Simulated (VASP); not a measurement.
Level of theory: PBE GGA, VASP's PBE PAW potentials (set 64) (plane waves; VASP).

VASP ran on this input.

**POSCAR**
```
P
1
    1.6550000000    -5.2400000000     0.0000000000
    1.6550000000     5.2400000000     0.0000000000
    0.0000000000     0.0000000000     4.3800000000
P
4
Direct
  0.1017000000   0.8983000000   0.9194000000
  0.3983000000   0.6017000000   0.4194000000
  0.6017000000   0.3983000000   0.5806000000
  0.8983000000   0.1017000000   0.0806000000
```

KPOINTS:
```
Regular mesh
0
gamma
3 3 3
0 0 0
```

### INCAR
```
SYSTEM = P
PREC = Normal
ENCUT = 350
EDIFF = 1E-8
NELM = 1
ALGO = Exact
LREAL = .FALSE.
LASPH = .TRUE.
ISMEAR = 0
SIGMA = 0.01
GGA = PE
LWAVE = .TRUE.
LCHARG = .FALSE.
NBANDS = 192
LOPTICS = .TRUE.
```

POTCAR, in this order: P_GW (PBE.64 set). Program: vasp_std. Read from the step before: WAVECAR.

The run wrote:

### OSZICAR
```
       N       E                     dE             d eps       ncg     rms          rms(c)
DIA:   1    -0.210626350469E+02   -0.21063E+02    0.00000E+00     0   0.000E+00
   1 F= -.21062635E+02 E0= -.21062635E+02  d E =-.205395E-20
 imaginary and real dielectric function
```

**OUTCAR**
```


 plasma frequency squared (from intraband transitions) (eV^2)
  --------------------------------------------------------------------------------------
       0.000       0.000       0.000
       0.000       0.000      -0.000
       0.000      -0.000       0.000

 plasma frequency squared (from interband transitions, int dw w eps(2)(w)) (eV^2)
  --------------------------------------------------------------------------------------
     415.375       0.000       0.000       0.000       0.000       0.000
       0.000       0.000     333.230       0.000      -0.000      -0.000
       0.000       0.000      -0.000       0.000     383.740       0.000
```
(Selected blocks of OUTCAR.)

**OUTCAR**
```
 val. band max:        6.0609317336   @ k =  -0.3333   0.3333   0.0000

 cond. band min:       6.4656085553   @ k =   0.3333   0.0000   0.0000



 k-point     1 :       0.0000    0.0000    0.0000
  band No.  band energies     occupation
      1      -9.6566      2.00000
      2      -6.6177      2.00000
      3      -3.3486      2.00000
      4      -0.7725      2.00000
      5       1.2598      2.00000
      6       1.5647      2.00000
      7       2.1937      2.00000
      8       3.3498      2.00000
      9       3.6729      2.00000
     10       4.8429      2.00000
     11       6.9424      0.00000
     12       7.3391      0.00000
     13       8.1067      0.00000
     14       9.2457      0.00000
     15      11.5446      0.00000
     16      12.4575      0.00000
     17      13.3650      0.00000
     18      13.5690      0.00000
     19      13.7965      0.00000
     20      14.0526      0.00000
     21      14.7864      0.00000
     22      14.8779      0.00000
     23      15.9757      0.00000
     24      17.4375      0.00000
     25      17.8644      0.00000
     26      18.2451      0.00000
     27      19.1139      0.00000
     28      20.4023      0.00000
     29      21.4646      0.00000
     30      21.8634      0.00000
     31      22.5996      0.00000
     32      22.7476      0.00000
     33      23.0782      0.00000
     34      23.1783      0.00000
     35      24.0513      0.00000
     36      24.6604      0.00000
     37      26.5184      0.00000
     38      26.6580      0.00000
     39      26.8236      0.00000
     40      27.1096      0.00000
     41      27.3661      0.00000
     42      28.2716      0.00000
     43      29.3352      0.00000
     44      31.5119      0.00000
     45      32.0476      0.00000
     46      32.9530      0.00000
     47      33.6420      0.00000
     48      34.1284      0.00000
     49      34.3600      0.00000
     50      34.6194      0.00000
     51      34.6286      0.00000
     52      35.1750      0.00000
...
```

This step makes one exact diagonalisation from the orbitals of the step before, to get many empty bands. It does no further self-consistency cycles.

The compound is P in the black structure. The cell was not relaxed at this level. The k-mesh is coarse (spacing up to 0.66 per Å, 2π included), so the numbers may not be converged in it. It also misses the Z point, at the centre of a zone face, where black phosphorus has its band edges, so the gap between the printed band edges isn't the PBE gap.
